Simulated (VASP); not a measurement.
Level of theory: vdW-DF-cx, VASP's PBE PAW potentials (set 64) (plane waves; VASP).

VASP input:

File KPOINTS:
```
k-points along high-symmetry lines
10
Line-mode
Reciprocal
  0.000000   0.000000   0.000000 ! GAMMA
  0.000000   0.000000   0.500000 ! X

  0.000000   0.000000   0.500000 ! X
  0.250000   0.250000   0.250000 ! P

  0.250000   0.250000   0.250000 ! P
  0.000000   0.500000  -0.000000 ! N

  0.000000   0.500000  -0.000000 ! N
  0.000000   0.000000   0.000000 ! GAMMA

  0.000000   0.000000   0.000000 ! GAMMA
  0.500000   0.500000  -0.500000 ! M

  0.500000   0.500000  -0.500000 ! M
  0.291803   0.708197  -0.291803 ! S

 -0.291803   0.291803   0.291803 ! S_0
  0.000000   0.000000   0.000000 ! GAMMA

  0.000000   0.000000   0.500000 ! X
 -0.083607   0.083607   0.500000 ! R

  0.500000   0.500000  -0.083607 ! G
  0.500000   0.500000  -0.500000 ! M
```

POSCAR:
```
MoSi2
1
   -1.6016367273     1.6016367273     3.9238044737
    1.6016367273    -1.6016367273     3.9238044737
    1.6016367273     1.6016367273    -3.9238044737
Si Mo
2 1
Direct
  0.6648844380   0.6648844380   0.0000000000
  0.3351155620   0.3351155620   0.0000000000
  0.0000000000   0.0000000000   0.0000000000
```

### INCAR
```
GGA  =  CX
ICHARG  =  11   # fixed density
EDIFF  =  1E-7   # SCF stop (eV)
LREAL  =  .FALSE.   # projection in real space or not
LORBIT  =  11   # lm-projected
LASPH  =  .TRUE.
AGGAC  =  0.0
ENCUT  =  520
LWAVE  =  .FALSE.
LMAXMIX  =  4
LCHARG  =  .FALSE.
ISMEAR  =  0   # Gaussian
SYSTEM  =  MoSi2
ALGO  =  Normal   # blocked Davidson
SIGMA  =  0.05
LUSE_VDW  =  .TRUE.
PREC  =  Accurate
NELM  =  100
```

POTCAR, in this order: Si Mo_sv (PBE.64 set). Program: vasp_std. Read from the step before: CHGCAR.

Output

File OUTCAR:
```
 ion  position               nearest neighbor table
   1  0.665  0.665  0.000-   2 2.59   3 2.61   3 2.61   3 2.61   3 2.61   2 2.63   2 2.63   2 2.63
                             2 2.63   3 2.63
   2  0.335  0.335  0.000-   1 2.59   3 2.61   3 2.61   3 2.61   3 2.61   1 2.63   1 2.63   1 2.63
                             1 2.63   3 2.63
   3  0.000  0.000  0.000-   1 2.61   1 2.61   2 2.61   2 2.61   1 2.61   1 2.61   2 2.61   2 2.61
                             1 2.63   2 2.63
  LATTYP: Found a body centered tetragonal cell.
 ALAT       =     3.2032734546
 C/A-ratio  =     2.4498716886
 Subroutine PRICEL returns:
 Original cell was already a primitive cell.
 Subroutine GETGRP returns: Found 16 space group operations
The static configuration has the point symmetry D_4h.
The dynamic configuration has the point symmetry D_4h.
 Subroutine INISYM returns: Found 16 space group operations
   k-points           NKPTS =     90   k-points in BZ     NKDIM =     90   number of bands    NBANDS=     15
   number of dos      NEDOS =    301   number of ions     NIONS =      3
   total plane-waves  NPLWV =  46656
   dimension x,y,z NGX =    36 NGY =   36 NGZ =   36
   dimension x,y,z NGXF=    72 NGYF=   72 NGZF=   72
   ions per type =               2   1
   PREC   = accura    normal or accurate (medium, high low for compatibility)
   ISTART =      0    job   : 0-new  1-cont  2-samecut
   ICHARG =     11    charge: 1-file 2-atom 10-const
   ISPIN  =      1    spin polarized calculation?
   LNONCOLLINEAR =      F non collinear calculations
   LSORBIT =      F    spin-orbit coupling
   INIWAV =      1    electr: 0-lowe 1-rand  2-diag
   ENCUT  =  520.0 eV  38.22 Ry    6.18 a.u.   8.42  8.42  8.42*2*pi/ulx,y,z
   NELM   =    100;   NELMIN=  2; NELMDL= -5     # of ELM steps
   EDIFF  = 0.1E-06   stopping-criterion for ELM
   LREAL  =      F    real-space projection
   NLSPLINE    = F    spline interpolate recip. space projectors
   LMAXMIX     =    4 max onsite mixed and CHGCAR
   VOSKOWN=      0    Vosko Wilk Nusair interpolation
   EDIFFG = 0.1E-05   stopping-criterion for IOM
   NSW    =      0    number of steps for IOM
   NBLOCK =      1;   KBLOCK =      1    inner block; outer block
   IBRION =     -1    ionic relax: 0-MD 1-quasi-New 2-CG
...
```

**OSZICAR**
```
       N       E                     dE             d eps       ncg     rms          rms(c)
DAV:   1     0.130422503332E+03    0.13042E+03   -0.11653E+04  2708   0.140E+03
DAV:   2    -0.146757701264E+02   -0.14510E+03   -0.14306E+03  3316   0.337E+02
DAV:   3    -0.177762521030E+02   -0.31005E+01   -0.30187E+01  3652   0.439E+01
DAV:   4    -0.177918774226E+02   -0.15625E-01   -0.15616E-01  3029   0.364E+00
DAV:   5    -0.177920364139E+02   -0.15899E-03   -0.15897E-03  3695   0.330E-01
DAV:   6    -0.177920392189E+02   -0.28050E-05   -0.28060E-05  3114   0.391E-02
DAV:   7    -0.177920392862E+02   -0.67277E-07   -0.66243E-07  3723   0.503E-03
   1 F= -.17792039E+02 E0= -.17791732E+02  d E =-.614569E-03
```

### OUTCAR
```
 val. band max:       12.3163655808   @ k =  -0.0324   0.0324   0.0324

 cond. band min:      12.3768760078   @ k =   0.0000   0.0556   0.0000



 k-point     1 :       0.0000    0.0000    0.0000
  band No.  band energies     occupation
      1     -48.4386      2.00000
      2     -22.6267      2.00000
      3     -22.5488      2.00000
      4     -22.5488      2.00000
      5      -1.1929      2.00000
      6       5.8202      2.00000
      7       8.8051      2.00000
      8       9.1429      2.00000
      9       9.5758      2.00000
     10       9.5758      2.00000
     11      12.5583      0.00000
     12      15.3592      0.00000
     13      15.4450      0.00000
     14      15.7051      0.00000
     15      15.7051      0.00000

 k-point     2 :       0.0000    0.0000    0.0556
  band No.  band energies     occupation
      1     -48.4375      2.00000
      2     -22.6252      2.00000
      3     -22.5565      2.00000
      4     -22.5553      2.00000
      5      -1.0970      2.00000
      6       5.9062      2.00000
      7       8.4154      2.00000
      8       9.1695      2.00000
      9       9.3303      2.00000
     10      10.0012      2.00000
     11      12.1877      1.99998
     12      15.0304      0.00000
     13      15.5759      0.00000
     14      15.6270      0.00000
     15      15.7525      0.00000

 k-point     3 :       0.0000    0.0000    0.1111
  band No.  band energies     occupation
      1     -48.4343      2.00000
      2     -22.6208      2.00000
      3     -22.5782      2.00000
      4     -22.5741      2.00000
      5      -0.8137      2.00000
      6       6.1468      2.00000
      7       7.8801      2.00000
      8       8.7355      2.00000
      9       9.2526      2.00000
     10      10.5773      2.00000
     11      11.3045      2.00000
     12      14.5635      0.00000
     13      15.5125      0.00000
     14      15.8648      0.00000
     15      15.8896      0.00000

...
```

The density is held fixed in this step, so its total energy and stress have no physical meaning.

The printed band edges are no gap: band 11 is empty at Γ and filled at the next k-point, so it crosses the Fermi level and the compound is a metal at this level. The two edges are only the highest filled and lowest empty levels among the k-points of the path.

The compound is MoSi2 in the MoSi2 type structure. It was relaxed first.
